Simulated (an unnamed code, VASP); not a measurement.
## AlP in two plane-wave programs

Wanted: the spread between two codes on one cell, functional and k mesh. The cell is taken from a series of runs on this material, whose earlier steps may have relaxed, scaled, displaced or heated it; both programs get it as it stands.

Main program and level: unnamed code; plane waves, with VASP 6.6.1 beside it; PBE.

## Step 1: The structure

The cell holds 2 atoms: 1 Al and 1 P. Its edges and angles: a = 4.057 Å, b = 3.969 Å, c = 24.400 Å, α = 90.0°, β = 90.0°, γ = 120.7°. Vacuum lies along c.

## Step 2: unnamed code: zone-centre phonons, PBE, pair 1

The unnamed code runs on its PAW soft_1 files.

Second derivatives magnify differences that forces hide, and they need a tight electronic threshold.

The input, input.yaml:

```yaml
crystal:
  lattice:
    - [4.05737233, 0.0, 0.0]
    - [-2.028686165, 3.4114441847, 0.0]
    - [0.0, 0.0, 24.4]
  atoms:
    - { symbol: Al, position: [0.3317261521, 0.6634523042, 0.4098360656] }
    - { symbol: P, position: [0.6682738479, 0.3365476958, 0.4098360656] }
  periodic: [true, true, false]
kpoints:
  mp_grid: { grid: [9, 9, 1] }
hamiltonian:
  xc: pbe
  pseudopotentials: { kind: paw, paw: { folder: soft_1 } }
scf:
  occupations: { method: fixed }
output:
  eigenvalues: true
phonons:
  method: dfpt
```

Launch:

```
dft run input.yaml --threads 4 --pin off --max-ram 16384MiB --backend cpu --events-out ev --progress --plain --runs-dir out
```

Numbers of over 12 decimals in the logs are rounded to 6 here.

The log of the run:

```text
Warning: crystal.symmetry: narrowed to the stabiliser of the run's FFT grids — unitary ops 4 → 2. A phonons.method: dfpt run fills in the rows of the dynamical matrix that it does not solve by its symmetry operations, which is exact only for operations that map its FFT grids onto themselves: filled in by any other, the frequencies could depend on the order in which like atoms are typed, or, by more than the grids' own error, on where the crystal sits among the grids' points. Excluded: 2 operations. The run can therefore solve more perturbations, solve them on more k-points, or both, and cost more. [rest of the remark cut]
Engine: dft, aarch64-unknown-linux-gnu
Pseudopotentials: kind: paw
Pseudopotential: Al, paw, valence charge 3, recommended cutoff 420 eV (normal), soft_1/Al.paw
Pseudopotential: P, paw, valence charge 5, recommended cutoff 420 eV (normal), soft_1/P.paw
Functional definition: PBE
  parameter kappa = 0.804
  parameter beta = 0.066725
  exchange = pbe_x(kappa = kappa, mu = beta*pi^2/3)
  correlation = pbe_c(beta = beta)
Crystal: 2 atoms, lattice volume = 337.733 Å³
Basis set: ecut = 420 eV, 6641 PW (Γ), exchange–correlation on 60×60×360 points (8 copies of the dense FFT grid, shifted against one another)
Bands: 8, of which v1, the nominal top of the filled ones, is band 4 counted from 1 (3 counted from 0)
Symmetry: 4 space group operations
k-points: 25 of 81 (irreducible under 2 space group operations, time reversal used)
Non-local potential: Al, projectors of the file, l = 0: 2, l = 1: 2, l = 2: 1
Non-local potential: P, projectors of the file, l = 0: 2, l = 1: 2, l = 2: 1
PAW form: soft (Blöchl's): semilocal exchange-correlation on the pseudo side does not see the compensation charge
PAW one-centre angular grid: Al, 110 points (default); XC on 64 Gauss nodes
PAW one-centre angular grid: P, 110 points (default); XC on 64 Gauss nodes
Initial density: superposition of atomic densities (neutral atoms: chi_scale 0, normalization atom)
Initial wavefunctions: pseudopotential atomic-orbital guess
Functional: x = pbe(κ = 0.804, μ = 0.219515), c = pbe(β = 0.066725)
SCF iter   1: F=—  HF=-1294.011783 eV  |F-HF|=—  |Δ(HF+E_count)|=         —  Δρ=1.84e-2  dr2=2.19e0  ethr=3.10e-3  ⟨swp⟩=7.6  Hψ=1867  notcnv=0  defer=47
preconditioner: auto → none  [insulator: Δε(μ)=2.419 eV  Ē_g=9.385 eV  n_scr=10 (ndim 8)  ℏωp=5.7 eV  f_vac=0.747  ε∞_Penn≈1.4]
SCF iter   2: F=—  HF=-1293.409515 eV  |F-HF|=—  |Δ(HF+E_count)|=   6.02e-1  Δρ=7.58e-3  dr2=1.65e-1  ethr=3.10e-3  ⟨swp⟩=4.4  Hψ=740  notcnv=0  defer=47
SCF iter   3: F=—  HF=-1293.374913 eV  |F-HF|=—  |Δ(HF+E_count)|=   3.46e-2  Δρ=3.33e-3  dr2=3.22e-2  ethr=2.06e-3  ⟨swp⟩=2.9  Hψ=346  notcnv=0  defer=48
SCF iter   4: F=—  HF=-1293.371866 eV  |F-HF|=—  |Δ(HF+E_count)|=   3.05e-3  Δρ=1.44e-3  dr2=6.00e-3  ethr=4.03e-4  ⟨swp⟩=2.7  Hψ=302  notcnv=0  defer=47
SCF iter   5: F=—  HF=-1293.371174 eV  |F-HF|=—  |Δ(HF+E_count)|=   6.93e-4  Δρ=2.73e-4  dr2=2.02e-4  ethr=7.51e-5  ⟨swp⟩=2.9  Hψ=347  notcnv=0  defer=50
SCF iter   6: F=—  HF=-1293.371183 eV  |F-HF|=—  |Δ(HF+E_count)|=   9.01e-6  Δρ=4.54e-5  dr2=8.84e-6  ethr=2.53e-6  ⟨swp⟩=2.3  Hψ=375  notcnv=0  defer=50
SCF iter   7: F=—  HF=-1293.371182 eV  |F-HF|=—  |Δ(HF+E_count)|=   9.94e-7  Δρ=8.85e-6  dr2=3.98e-7  ethr=1.11e-7  ⟨swp⟩=3.2  Hψ=355  notcnv=0  defer=50
SCF iter   8: F=—  HF=-1293.371185 eV  |F-HF|=—  |Δ(HF+E_count)|=   3.44e-6  Δρ=9.02e-7  dr2=4.62e-9  ethr=4.98e-9  ⟨swp⟩=2.7  Hψ=345  notcnv=0  defer=44
SCF iter   9: F=—  HF=-1293.371185 eV  |F-HF|=—  |Δ(HF+E_count)|=   1.01e-9  Δρ=2.81e-7  dr2=4.57e-10  ethr=5.77e-11  ⟨swp⟩=3.3  Hψ=370  notcnv=0  defer=44
SCF iter  10: F=-1293.371185 eV  HF=-1293.371185 eV  |F-HF|=2.27e-12  |Δ(HF+E_count)|=  1.34e-10  Δρ=2.39e-8  dr2=1.39e-12  ethr=1.25e-12  ⟨swp⟩=19.3  Hψ=2468  notcnv=0
SCF 1 converged in 10 iterations: F = -1293.371185 eV  dr2 = 1.39e-12
  greatest PAW one-centre occupation: 0.768 electrons in one spin orbital (limit 2), on the P atom at site 1 (counted from 0), in its partial waves of l = 0
DFPT response loops at Γ: preconditioner auto → none (the input reference at scf.mixing.eps_inf says where Resta's filter doesn't serve); β = 0.50; Broyden in place of MSR1
SCF converged after 10 iterations
Free energy (F): -1293.371185 eV
Harris-Foulkes:  -1293.371185 eV  (|F-HF|=2.27e-12)
Internal energy: -1293.371185 eV  (E = F + TS)
E sigma→0 (E₀):  -1293.371185 eV
Fermi energy:    -5.341871 eV
--- Per-component energies (eV) ---
  E_band       = -75.932718
  E_kinetic    = 88.588763
  E_local      = -2336.944021  (includes V_loc(G=0)·N_el)
  E_nonlocal   = 42.336156
  E_hartree    = 1114.480204
  E_xc         = -108.831093
  E_vxc        = -87.698363  (∫ρ·V_xc dr)
  E_paw        = -1027.596362  (= ΣΔE_a)
  E_vpaw       = -11.175659  (= ΣTr[D̂ρ^β])
  E_aug_tail   = -0.000002  (compensation charges beyond the density's cutoff)
  E_ewald      = 934.595171
  E_smearing   = -0.000000  (= −TS)
  E_closure    = -0.000000  (closes the sum)
  Σ components = -1293.371185   (vs F -1293.371185, Δ=0.00e0)
--- Band table (eV; the first three rows and the last of 25) ---
  k-point 0: bands = ["-15.8031", "-7.1426", "-6.4388", "-6.2351", "-3.3814", "-1.0012", "-0.9903", "-0.7605"]
  k-point 1: bands = ["-15.6957", "-7.0227", "-7.0095", "-6.5968", "-2.8390", "-1.0406 (-1.0406°)", "-0.5828", "-0.5713"]
  k-point 2: bands = ["-15.3917", "-8.3553", "-6.9367", "-6.6759", "-2.6903", "-0.7576 (-0.7577°)", "-0.5934", "0.4061"]
  k-point 24: bands = ["-14.8095", "-9.8608", "-7.9405", "-5.9488", "-2.0562", "-0.8238", "-0.1836", "0.8189"]
  ° read free of the cell's end (the report's vacuum.weakly_bound_levels)
--- Phonons (Γ-DFPT): 6 representative perturbations + reference, on 25 of 81 k-points (Σ response iterations 18) ---
  ASR residual: 1.973e-5 → 0.000e0 eV/Å²; symmetrization residual: 2.252e-6 eV/Å²
  The last average, over the group as it would stand without the narrowing to the FFT grids, took up to 6.897e-7 eV/Å² of the zone centre's force constants
  ASR residual per site (eV/Å²): 1.16e-5 1.97e-5
  Γ frequencies (cm⁻¹): 0.00 0.00 0.00 86.74 487.34 494.30
  non-analytic LO–TO correction: not included (Born effective charges unavailable; polar crystals: no LO–TO splitting at Γ)
```

It took 9.2 s on 4 threads of Arm Neoverse V2, shared host; peak memory 0.78 GiB.

In the SCF lines HF is the Harris–Foulkes energy and dr2 the Hartree energy of the density residual, in eV; the loop may stop once dr2 is under the threshold and the program's other checks hold. Hψ counts applications of the Hamiltonian.

(Continued in part 2 of 3.)

[Lines on the potential files, build, host, timing and source positions are cut from VASP's logs without a mark.]

[Logs are printed without paths, hosts, clocks, repeated set-up lines and the standing remarks that a program may print on its own settings, such as how far it seeks lower states.]

[Hosts, paths, dates, database ids (printed as entryN), source tags and the programs' standing remarks are cut or masked in the printed files.]

[VASP runs that did not converge can be left out without a line of their own.]
